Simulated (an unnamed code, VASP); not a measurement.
# Te2Pt in two plane-wave programs, part 2 of 3

Wanted: the spread between two codes on one cell, functional and k mesh. The cell is taken from a series of runs on this material, whose earlier steps may have relaxed, scaled, displaced or heated it; both programs get it as it stands.

VASP 6.6.1 and the unnamed code.

So far: Starting point; the unnamed code: zone-centre phonons, LDA, pair 1.

## 3. VASP: zone-centre phonons, LDA, pair 1

Level of this step: LDA; plane waves and PAW (Pt, Te) (VASP).

The same cell, functional (in two slightly different forms) and mesh now go to VASP, with its own data sets.

Lines of VASP's logs that name or quote its potential files are left out.

File INCAR:

```
SYSTEM = Te2Pt
PREC = Accurate
ENCUT = 500
EDIFF = 1E-08
NELM = 120
ISMEAR = 0
SIGMA = 0.01
LREAL = .FALSE.
ALGO = Normal
GGA = PW92
NBANDS = 17
LASPH = .TRUE.
LORBIT = 11
LWAVE = .FALSE.
LCHARG = .FALSE.
ISIF = 2
IBRION = 8
GGA_COMPAT = .FALSE.
EFERMI = MIDGAP
NELMDL = -8
KPAR = 2
```

File POSCAR:

```
Te2Pt
1.0
    3.9768741803      0.0000000000      0.0000000000
   -1.9884370901      3.4099743245      0.0000000000
    0.0000000000      0.0000000000     30.4240000000
Pt Te
1 2
Direct
    0.0000000000      0.0000000000      0.3286878780
    0.3343753812      0.6687507624      0.3734951920
    0.6656246188      0.3312492376      0.2838805640
```

File KPOINTS:

```
Automatic mesh
0
Gamma
9 9 1
0 0 0
```

Potentials, in the order of the species: Pt and Te (LDA family, release 64).

On the command line:

```sh
mpirun -np 2 vasp_std
```

Numbers of over 12 decimals in the logs are rounded to 6 here.

Output:

```text
[banner, memory and clock lines left out]
running    2 mpi-ranks, on    1 nodes
 distrk:  each k-point on    1 cores,    2 groups
 distr:  one band on    1 cores,    1 groups

 POSCAR found type information on POSCAR PtTe
 POSCAR found :  2 types and       3 ions
|                                                                             |
|               ----> ADVICE to this user running VASP <----                  |
|                                                                             |
|     You enforced a specific xc type in the INCAR file but a different       |
|     [... a line on the potential file left out ...]
|     I HOPE YOU KNOW WHAT YOU ARE DOING!                                     |
|                                                                             |

 LDA part: xc-table for (Slater(with rela. corr.)+PW92), standard interpolation
 POSCAR, INCAR and KPOINTS ok, starting setup
 FFT: planning ... GRIDC
 FFT: planning ... GRID_SOFT
 FFT: planning ... GRID
 WAVECAR not read
 entering main loop
       N       E                     dE             d eps       ncg     rms          rms(c)
DAV:   1     0.162256679350E+03    0.16226E+03   -0.62898E+03   850   0.854E+02
DAV:   2     0.259549067818E+01   -0.15966E+03   -0.15192E+03  1414   0.147E+02
DAV:   3    -0.161894549003E+02   -0.18785E+02   -0.18623E+02  1085   0.628E+01
DAV:   4    -0.165325114364E+02   -0.34306E+00   -0.34243E+00  1285   0.102E+01
DAV:   5    -0.165375170875E+02   -0.50057E-02   -0.50055E-02  1341   0.119E+00
DAV:   6    -0.165375885657E+02   -0.71478E-04   -0.71478E-04  1318   0.102E-01
DAV:   7    -0.165375912609E+02   -0.26953E-05   -0.26953E-05  1352   0.174E-02
DAV:   8    -0.165375913413E+02   -0.80350E-07   -0.80267E-07  1274   0.215E-03    0.127E+01
DAV:   9    -0.161194423310E+02    0.41815E+00   -0.25893E+00   888   0.138E+01    0.774E+00
DAV:  10    -0.160358989698E+02    0.83543E-01   -0.10419E+00  1020   0.933E+00    0.298E+00
DAV:  11    -0.159569485828E+02    0.78950E-01   -0.16126E-01  1061   0.386E+00    0.711E-01
DAV:  12    -0.159543934423E+02    0.25551E-02   -0.43222E-02  1071   0.150E+00    0.299E-01
DAV:  13    -0.159543814390E+02    0.12003E-04   -0.18127E-03  1151   0.311E-01    0.284E-01
DAV:  14    -0.159544730780E+02   -0.91639E-04   -0.11913E-04  1051   0.691E-02    0.998E-02
[...]
DAV:  25    -0.159546597511E+02   -0.40623E-06   -0.11045E-08   904   0.545E-04    0.770E-04
DAV:  26    -0.159546598873E+02   -0.13621E-06   -0.87511E-10   979   0.253E-04    0.298E-04
DAV:  27    -0.159546601064E+02   -0.21912E-06   -0.19278E-09   842   0.257E-04    0.322E-04
DAV:  28    -0.159546601876E+02   -0.81178E-07   -0.14236E-10   895   0.817E-05    0.315E-04
DAV:  29    -0.159546602187E+02   -0.31156E-07    0.24247E-10   902   0.623E-05    0.737E-05
DAV:  30    -0.159546602441E+02   -0.25412E-07    0.33334E-10   836   0.245E-05    0.320E-05
DAV:  31    -0.159546602607E+02   -0.16519E-07    0.31691E-10   813   0.336E-05    0.186E-05
DAV:  32    -0.159546602642E+02   -0.35473E-08    0.36284E-10   815   0.165E-05
   1 F= -.15954660E+02 E0= -.15954660E+02  d E =0.000000E+00
 Linear response reoptimize wavefunctions to high precision
DAV:   1    -0.159546602670E+02   -0.27899E-08    0.36109E-10   781   0.102E-05
DAV:   2    -0.159546602669E+02    0.65484E-10    0.38269E-10   868   0.283E-06
 Linear response DOF=           6
 Linear response progress:
  Degree of freedom:   1/  6
       N       E                     dE             d eps       ncg     rms          rms(c)
RMM:   1    -0.256611420246E+00   -0.25661E+00   -0.25288E-01  1555   0.330E+00
RMM:   2    -0.251530632392E+00    0.50808E-02   -0.67649E-03  1296   0.489E-01    0.187E-01
RMM:   3    -0.251462761560E+00    0.67871E-04   -0.34315E-04  1309   0.118E-01    0.113E-01
RMM:   4    -0.251944003968E+00   -0.48124E-03   -0.55826E-04  1358   0.129E-01    0.186E-02
RMM:   5    -0.251892694241E+00    0.51310E-04   -0.35135E-05  1363   0.367E-02    0.818E-03
RMM:   6    -0.251891739035E+00    0.95521E-06   -0.47498E-06  1419   0.119E-02    0.216E-03
RMM:   7    -0.251880694193E+00    0.11045E-04   -0.62540E-07  1464   0.431E-03    0.156E-03
RMM:   8    -0.251873119581E+00    0.75746E-05   -0.11082E-07  1445   0.172E-03    0.466E-04
RMM:   9    -0.251869882757E+00    0.32368E-05   -0.61935E-09  1494   0.778E-04    0.244E-04
RMM:  10    -0.251870499481E+00   -0.61672E-06    0.10134E-09  1472   0.447E-04    0.467E-05
RMM:  11    -0.251870867655E+00   -0.36817E-06    0.22966E-08  1544   0.109E-04    0.113E-05
RMM:  12    -0.251870996935E+00   -0.12928E-06    0.22789E-08  1514   0.205E-05    0.515E-06
RMM:  13    -0.251871008610E+00   -0.11675E-07    0.13403E-08  1537   0.132E-05    0.290E-06
RMM:  14    -0.251870988367E+00    0.20244E-07    0.18011E-08  1487   0.589E-06    0.133E-06
RMM:  15    -0.251870983574E+00    0.47931E-08    0.15894E-09  1271   0.447E-06    0.382E-07
 first order change of Fermi-energy   0.11038E-02
 force on displaced ion       1 direction 1 : -13.534   0.000   0.000
 Linear response progress:
  Degree of freedom:   2/  6
       N       E                     dE             d eps       ncg     rms          rms(c)
RMM:   1    -0.256435764790E+00   -0.25644E+00   -0.25223E-01  1554   0.331E+00
RMM:   2    -0.251465244908E+00    0.49705E-02   -0.67614E-03  1295   0.490E-01    0.188E-01
[...]
RMM:  12    -0.251813443454E+00   -0.36121E-06   -0.43842E-08  1529   0.587E-05    0.708E-06
RMM:  13    -0.251813475512E+00   -0.32059E-07    0.25958E-08  1567   0.164E-05    0.354E-06
RMM:  14    -0.251813470732E+00    0.47801E-08   -0.33655E-09  1525   0.102E-05    0.349E-06
 first order change of Fermi-energy   0.35060E-02
 force on displaced ion       1 direction 2 :  -0.000 -13.747  -0.126
 Linear response progress:
  Degree of freedom:   3/  6
       N       E                     dE             d eps       ncg     rms          rms(c)
RMM:   1    -0.288789217316E+00   -0.28879E+00   -0.25298E-01  1601   0.331E+00
RMM:   2    -0.283350420409E+00    0.54388E-02   -0.68915E-03  1315   0.517E-01    0.199E-01
RMM:   3    -0.283234161806E+00    0.11626E-03   -0.43419E-04  1299   0.134E-01    0.111E-01
RMM:   4    -0.283633361805E+00   -0.39920E-03   -0.57575E-04  1437   0.128E-01    0.238E-02
RMM:   5    -0.283677898517E+00   -0.44537E-04   -0.16319E-05  1472   0.262E-02    0.143E-02
RMM:   6    -0.283666891767E+00    0.11007E-04   -0.13157E-05  1444   0.188E-02    0.251E-03
RMM:   7    -0.283653251592E+00    0.13640E-04   -0.31108E-07  1498   0.384E-03    0.120E-03
RMM:   8    -0.283645972734E+00    0.72789E-05   -0.27963E-08  1508   0.113E-03    0.487E-04
RMM:   9    -0.283644060809E+00    0.19119E-05   -0.10466E-08  1529   0.366E-04    0.244E-04
RMM:  10    -0.283644975254E+00   -0.91444E-06   -0.69206E-09  1513   0.292E-04    0.783E-05
RMM:  11    -0.283644619467E+00    0.35579E-06    0.16286E-08  1531   0.305E-04    0.134E-04
RMM:  12    -0.283644577531E+00    0.41936E-07    0.12180E-07  1556   0.168E-04    0.359E-05
RMM:  13    -0.283644682805E+00   -0.10527E-06    0.32490E-07  1572   0.853E-05    0.263E-05
RMM:  14    -0.283644759877E+00   -0.77072E-07    0.26399E-07  1590   0.523E-05    0.157E-05
RMM:  15    -0.283644763108E+00   -0.32310E-08    0.86701E-08  1651   0.674E-05    0.124E-05
 first order change of Fermi-energy   0.31328E-03
 force on displaced ion       1 direction 3 :  -0.000  -0.127 -13.888
 Linear response progress:
  Degree of freedom:   4/  6
       N       E                     dE             d eps       ncg     rms          rms(c)
RMM:   1    -0.433191676626E-01   -0.43319E-01    0.35597E-02  3453   0.109E+00
RMM:   2    -0.428190491086E-01    0.50012E-03   -0.20654E-03  2317   0.237E-01    0.905E-02
RMM:   3    -0.427562371572E-01    0.62812E-04   -0.12212E-04  2313   0.626E-02    0.579E-02
RMM:   4    -0.426864912414E-01    0.69746E-04   -0.28002E-05  2401   0.296E-02    0.902E-03
RMM:   5    -0.426759851655E-01    0.10506E-04   -0.13392E-06  2476   0.725E-03    0.410E-03
RMM:   6    -0.426705126233E-01    0.54725E-05   -0.19664E-07  2476   0.254E-03    0.144E-03
RMM:   7    -0.426698726991E-01    0.63992E-06    0.43559E-08  2507   0.755E-04    0.621E-04
RMM:   8    -0.426696984523E-01    0.17425E-06   -0.55438E-08  2502   0.356E-04    0.245E-04
RMM:   9    -0.426696008598E-01    0.97592E-07   -0.20818E-08  2528   0.129E-04    0.461E-05
RMM:  10    -0.426695885092E-01    0.12351E-07   -0.55227E-08  2526   0.545E-05    0.889E-06
RMM:  11    -0.426695905558E-01   -0.20465E-08   -0.25731E-08  2567   0.163E-05    0.375E-06
 first order change of Fermi-energy  -0.93984E-03
 force on displaced ion       2 direction 1 :  -7.559  -0.000   0.000
 Linear response progress:
  Degree of freedom:   5/  6
       N       E                     dE             d eps       ncg     rms          rms(c)
RMM:   1    -0.432841842303E-01   -0.43284E-01    0.33515E-02  2106   0.109E+00
RMM:   2    -0.426546517050E-01    0.62953E-03   -0.21418E-03  1409   0.239E-01    0.901E-02
RMM:   3    -0.425911778072E-01    0.63474E-04   -0.11807E-04  1402   0.629E-02    0.576E-02
RMM:   4    -0.425215982864E-01    0.69580E-04   -0.26631E-05  1462   0.294E-02    0.913E-03
RMM:   5    -0.425110994135E-01    0.10499E-04   -0.13263E-06  1507   0.725E-03    0.406E-03
RMM:   6    -0.425060821407E-01    0.50173E-05   -0.29228E-07  1508   0.254E-03    0.162E-03
RMM:   7    -0.425050972958E-01    0.98484E-06    0.60632E-08  1530   0.892E-04    0.836E-04
RMM:   8    -0.425048671735E-01    0.23012E-06   -0.61562E-08  1526   0.445E-04    0.274E-04
RMM:   9    -0.425047789463E-01    0.88227E-07   -0.11938E-08  1548   0.166E-04    0.642E-05
RMM:  10    -0.425047571153E-01    0.21831E-07   -0.27743E-08  1548   0.579E-05    0.234E-05
RMM:  11    -0.425047568298E-01    0.28551E-09    0.15701E-09  1528   0.348E-05    0.483E-06
 first order change of Fermi-energy   0.29182E+00
 force on displaced ion       2 direction 2 :  -0.000  -7.678  -0.043
 Linear response progress:
  Degree of freedom:   6/  6
       N       E                     dE             d eps       ncg     rms          rms(c)
RMM:   1    -0.772433753552E-01   -0.77243E-01    0.30248E-02  1998   0.107E+00
RMM:   2    -0.762427905954E-01    0.10006E-02   -0.17894E-03  1398   0.232E-01    0.155E-01
RMM:   3    -0.760737809256E-01    0.16901E-03   -0.15442E-04  1452   0.649E-02    0.106E-01
RMM:   4    -0.759349566790E-01    0.13882E-03   -0.10449E-04  1535   0.461E-02    0.183E-02
RMM:   5    -0.759371274383E-01   -0.21708E-05   -0.72565E-06  1507   0.140E-02    0.116E-02
RMM:   6    -0.759473882575E-01   -0.10261E-04   -0.21868E-06  1515   0.707E-03    0.462E-03
RMM:   7    -0.759494058326E-01   -0.20176E-05   -0.25319E-07  1525   0.249E-03    0.177E-03
RMM:   8    -0.759498685133E-01   -0.46268E-06   -0.26349E-07  1522   0.163E-03    0.131E-03
RMM:   9    -0.759518807969E-01   -0.20123E-05   -0.10439E-07  1508   0.724E-04    0.516E-04
RMM:  10    -0.759536769672E-01   -0.17962E-05   -0.97101E-10  1524   0.415E-04    0.422E-04
RMM:  11    -0.759558592748E-01   -0.21823E-05   -0.93213E-08  1534   0.509E-04    0.191E-04
RMM:  12    -0.759573026171E-01   -0.14433E-05   -0.11557E-07  1603   0.311E-04    0.280E-04
RMM:  13    -0.759579087168E-01   -0.60610E-06    0.79766E-08  1600   0.220E-04    0.534E-05
RMM:  14    -0.759580602195E-01   -0.15150E-06   -0.12645E-08  1609   0.755E-05    0.360E-05
RMM:  15    -0.759580887292E-01   -0.28510E-07   -0.90899E-08  1668   0.118E-04    0.473E-05
RMM:  16    -0.759581112376E-01   -0.22508E-07   -0.13296E-07  1625   0.366E-05    0.400E-05
RMM:  17    -0.759581559856E-01   -0.44748E-07   -0.20736E-09  1653   0.383E-05    0.110E-05
RMM:  18    -0.759581640096E-01   -0.80239E-08    0.19929E-09  1590   0.182E-05    0.110E-05
 first order change of Fermi-energy   0.31512E+00
 force on displaced ion       2 direction 3 :  -0.000  -0.045  -9.422
 Linear response finished
```

OUTCAR, selected parts (step 3):

```text
ion  position               nearest neighbor table
   1  0.000  0.000  0.329-   3 2.66   2 2.66   3 2.66   2 2.66   3 2.66   2 2.66
   2  0.334  0.669  0.373-   1 2.66   1 2.66   1 2.66   3 3.54   3 3.57   3 3.57
   3  0.666  0.331  0.284-   1 2.66   1 2.66   1 2.66   2 3.54   2 3.57   2 3.57

  LATTYP: Found a base centered orthorhombic cell.
 ALAT       =     3.9768741803
 B/A-ratio  =     1.7149017896
 C/A-ratio  =     7.6502294568

 Subroutine GETGRP returns: Found  4 space group operations
 (whereof  2 operations were pure point group operations)

The static configuration has the point symmetry C_1h.
 The point group associated with its full space group is C_2h.

 Found     25 irreducible k-points:

   k-points           NKPTS =     25   k-points in BZ     NKDIM =     25   number of bands    NBANDS=     17

   dimension x,y,z NGX =    30 NGY =   30 NGZ =  224
   dimension x,y,z NGXF=    60 NGYF=   60 NGZF=  448

   ENCUT  =  500.0 eV  36.75 Ry    6.06 a.u.   7.25  7.20 55.47*2*pi/ulx,y,z

   NELECT =      22.0000    total number of electrons

 k-points in reciprocal lattice and weights: Automatic mesh
   0.00000000  0.00000000  0.00000000       0.012
   0.11111111 -0.00000000  0.00000000       0.049
   0.22222222 -0.00000000  0.00000000       0.049
   0.33333333 -0.00000000  0.00000000       0.049
   0.44444444 -0.00000000  0.00000000       0.049
   0.00000000  0.11111111  0.00000000       0.025
   0.11111111  0.11111111  0.00000000       0.049
   0.22222222  0.11111111  0.00000000       0.049
   0.33333333  0.11111111  0.00000000       0.049
[...]
0.00000000  0.44444444  0.00000000       0.025
   0.11111111  0.44444444  0.00000000       0.025

 average (electrostatic) potential at core
       1 -77.2513       2 -97.9691       3 -97.9691

  Total       -0.5198391     -0.0955526      0.0575420     -0.0000000      0.0003720      0.0000000
  in kB       -2.0186929     -0.3710597      0.2234529     -0.0000000      0.0014444      0.0000000
  external PRESSURE =      -0.7220999 kB  Pullay stress =       0.0000000 kB

  energy-cutoff  :      500.00
  volume of cell :      412.58
      direct lattice vectors                 reciprocal lattice vectors
     3.976874180  0.000000000  0.000000000     0.251453769  0.146628670  0.000000000
    -1.988437090  3.409974324  0.000000000     0.000000000  0.293257340  0.000000000
     0.000000000  0.000000000 30.424000000     0.000000000  0.000000000  0.032868788

 POSITION                                       TOTAL-FORCE (eV/Angst)
 -----------------------------------------------------------------------------------
      0.00000      0.00000     10.00000        -0.000000      0.000000      0.000000
      0.00000      2.28042     11.36322         0.000000      0.000375      0.026778
      1.98844      1.12955      8.63678        -0.000000     -0.000375     -0.026778
 -----------------------------------------------------------------------------------
    total drift:                               -0.000000     -0.000000      0.000001

 Eigenvectors and eigenvalues of the dynamical matrix
 ----------------------------------------------------

   1 f  =    5.556503 THz    34.912538 2PiTHz  185.344992 cm-1    22.979840 meV
             X         Y         Z           dx          dy          dz
      0.000000  0.000000 10.000000    -0.000000   -0.384945   -0.646827
      0.000000  2.280423 11.363218     0.000000    0.238100    0.400031
      1.988437  1.129551  8.636782     0.000000    0.238100    0.400031

   2 f  =    5.497706 THz    34.543104 2PiTHz  183.383725 cm-1    22.736674 meV
             X         Y         Z           dx          dy          dz
      0.000000  0.000000 10.000000    -0.000000   -0.646886    0.385072
      0.000000  2.280423 11.363218     0.000000    0.399983   -0.237998
      1.988437  1.129551  8.636782     0.000000    0.399983   -0.237998

   3 f  =    5.469860 THz    34.368143 2PiTHz  182.454884 cm-1    22.621512 meV
             X         Y         Z           dx          dy          dz
      0.000000  0.000000 10.000000    -0.752805    0.000000   -0.000000
      0.000000  2.280423 11.363218     0.465449   -0.000000    0.000000
      1.988437  1.129551  8.636782     0.465449   -0.000000    0.000000

   4 f  =    4.773810 THz    29.994735 2PiTHz  159.237174 cm-1    19.742884 meV
             X         Y         Z           dx          dy          dz
      0.000000  0.000000 10.000000     0.000000    0.000000   -0.000000
      0.000000  2.280423 11.363218     0.000000    0.004509    0.707092
      1.988437  1.129551  8.636782    -0.000000   -0.004509   -0.707092

   5 f  =    4.030005 THz    25.321266 2PiTHz  134.426483 cm-1    16.666752 meV
             X         Y         Z           dx          dy          dz
      0.000000  0.000000 10.000000    -0.000000   -0.000000   -0.000000
      0.000000  2.280423 11.363218     0.000000    0.707092   -0.004509
      1.988437  1.129551  8.636782    -0.000000   -0.707092    0.004509

   6 f  =    3.999030 THz    25.126649 2PiTHz  133.393298 cm-1    16.538654 meV
             X         Y         Z           dx          dy          dz
      0.000000  0.000000 10.000000    -0.000000    0.000000    0.000000
      0.000000  2.280423 11.363218    -0.707107    0.000000   -0.000000
      1.988437  1.129551  8.636782     0.707107   -0.000000    0.000000

   7 f/i=    0.000016 THz     0.000101 2PiTHz    0.000536 cm-1     0.000066 meV
             X         Y         Z           dx          dy          dz
      0.000000  0.000000 10.000000     0.000000   -0.508362    0.418106
      0.000000  2.280423 11.363218     0.000000   -0.411140    0.338145
      1.988437  1.129551  8.636782     0.000000   -0.411140    0.338145

   8 f/i=    0.000239 THz     0.001500 2PiTHz    0.007963 cm-1     0.000987 meV
             X         Y         Z           dx          dy          dz
      0.000000  0.000000 10.000000     0.658244    0.000000   -0.000000
      0.000000  2.280423 11.363218     0.532313    0.000000   -0.000000
      1.988437  1.129551  8.636782     0.532313    0.000000   -0.000000

   9 f/i=    0.001196 THz     0.007513 2PiTHz    0.039883 cm-1     0.004945 meV
             X         Y         Z           dx          dy          dz
      0.000000  0.000000 10.000000    -0.000000   -0.418240   -0.508450
      0.000000  2.280423 11.363218    -0.000000   -0.338062   -0.411085
      1.988437  1.129551  8.636782    -0.000000   -0.338062   -0.411085

 ELASTIC MODULI CONTR FROM IONIC RELAXATION (kBar)
 Direction    XX          YY          ZZ          XY          YZ          ZX
 --------------------------------------------------------------------------------
 XX        -134.2940    -73.1838   -133.4580     -0.0000     60.9051      0.0000
 YY         -73.1838   -140.8002   -134.6614     -0.0000    -65.9015     -0.0000
 ZZ        -133.4580   -134.6614   -170.6352     -0.0000     -0.2862     -0.0000
 XY          -0.0000     -0.0000     -0.0000    -34.2299     -0.0000     60.2760
 YZ          60.9051    -65.9015     -0.2862     -0.0000   -124.9201     -0.0000
 ZX           0.0000     -0.0000     -0.0000     60.2760     -0.0000   -106.1410
 --------------------------------------------------------------------------------
```

## 4. Differences

Known differences besides the potentials themselves: fixed occupations in the unnamed code, narrow Gaussian smearing in VASP; the unnamed code cuts the interaction across the vacuum, VASP repeats the sheet without a dipole correction; the data sets hold 50 valence electrons in the unnamed code (on its PAW soft_1 files) and 22 in VASP; the cutoff is 420 eV in the unnamed code and 500 eV in VASP; VASP's log shows a relativistic correction to its local exchange, the unnamed code's none. Total energies have different zeros and are not compared.

The two programs side by side:

```csv
quantity,unnamed code,VASP,difference
optical mode 1 (cm⁻¹),133.1,133.4,-0.19 %
optical mode 2 (cm⁻¹),134.2,134.4,-0.15 %
optical mode 3 (cm⁻¹),158.7,159.2,-0.37 %
optical mode 4 (cm⁻¹),182.3,182.5,-0.06 %
optical mode 5 (cm⁻¹),183.2,183.4,-0.08 %
optical mode 6 (cm⁻¹),185.1,185.3,-0.14 %
```

Modes are paired by rising frequency, not by their patterns, so a pair may set unlike modes beside each other; they are those without the splitting of longitudinal modes. Where the cell holds vacuum, a pressure given here is an average over it and none of the material.

(Part 2 of 3 ends here.)

[Lines on the potential files, build, host, timing and source positions are cut from VASP's logs without a mark.]

[Logs are printed without paths, hosts, clocks, repeated set-up lines and the standing remarks that a program may print on its own settings, such as how far it seeks lower states.]

[Hosts, paths, dates, database ids (printed as entryN), source tags and the programs' standing remarks are cut or masked in the printed files.]

[VASP runs that did not converge can be left out without a line of their own.]
